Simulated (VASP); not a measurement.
The input files of a VASP run:

### POSCAR
```
Zr2Si
1.0
 -3.2780006738   3.2780006738   2.6319102606
  3.2780006738  -3.2780006738   2.6319102606
  3.2780006738   3.2780006738  -2.6319102606
Zr Si
4 2
Cart
  4.3142539853   1.0362533115  -0.0000000000
 -1.0362533115   2.2417473623   2.6319102606
  2.2417473623   1.0362533115   2.6319102606
  1.0362533115   2.2417473623   0.0000000000
 -0.0000000000   0.0000000000   3.9478653909
  0.0000000000   0.0000000000   1.3159551303
```

### INCAR
```
! general
SYSTEM  = Zr2Si
PREC    = Accurate
ENCUT   = 400   ! plane-wave cut-off (eV)
LREAL   = .False.
LASPH   = .True.

! electronic loop
EDIFF   = 1E-6
NELM    = 100   ! most electronic steps
ALGO    = Normal
LMAXMIX = 4
LMIXTAU = .True.

! smearing
ISMEAR  = 1
SIGMA   = 0.1   ! width (eV)

! functional
METAGGA = R2SCAN

! ions
IBRION  = 2
NSW     = 60   ! most ionic steps
ISIF    = 3   ! ions, shape and volume
EDIFFG  = -0.02   ! ionic stop

! output
LWAVE   = .False.
LCHARG  = .False.
```

KPOINTS:
```
K-points
0
G
7 7 7
```

POTCAR, in this order: Zr_sv Si (PBE.64 set). Program: vasp_std.

**Question.** Write an equivalent input for the unnamed code.

**Answer.** One equivalent input (not run):
Unnamed-code input:
```yaml
crystal:
  lattice:
    - [-3.2780007, 3.2780007, 2.6319103]
    - [3.2780007, -3.2780007, 2.6319103]
    - [3.2780007, 3.2780007, -2.6319103]
  atoms:
    - { symbol: Zr, position: [0.1580618, 0.6580618, 0.8161236] }
    - { symbol: Zr, position: [0.8419382, 0.3419382, 0.1838764] }
    - { symbol: Zr, position: [0.6580618, 0.8419382, 0.5000000] }
    - { symbol: Zr, position: [0.3419382, 0.1580618, 0.5000000] }
    - { symbol: Si, position: [0.7500000, 0.7500000, 0.0000000] }
    - { symbol: Si, position: [0.2500000, 0.2500000, 0.0000000] }
kpoints:
  mp_grid: { grid: [7, 7, 7] }
hamiltonian:
  xc: r2scan
  pseudopotentials: { kind: paw }
scf:
  occupations: { method: methfessel_paxton, width: 0.1 }
  max_iter: 100
relax:
  max_steps: 60
  f_tol: 0.02
  cell: {}
output: { forces: true, stress: true, eigenvalues: true }
```
Limits of the translation: each code has its own PAW files, so the cut-off isn't converted (ENCUT is set for VASP's; basis.ecutwfc is left out, and the unnamed code then takes the one that its files recommend); the unnamed code stops its SCF on the density residual and VASP on the energy change (EDIFF).

The structure comes from a computed database's Zr2Si entry (I4/mcm); how it stands against other phases isn't given here. This run relaxes it. Symmetry was kept, so distortions that lower it aren't found. The start is the result of an earlier pass.
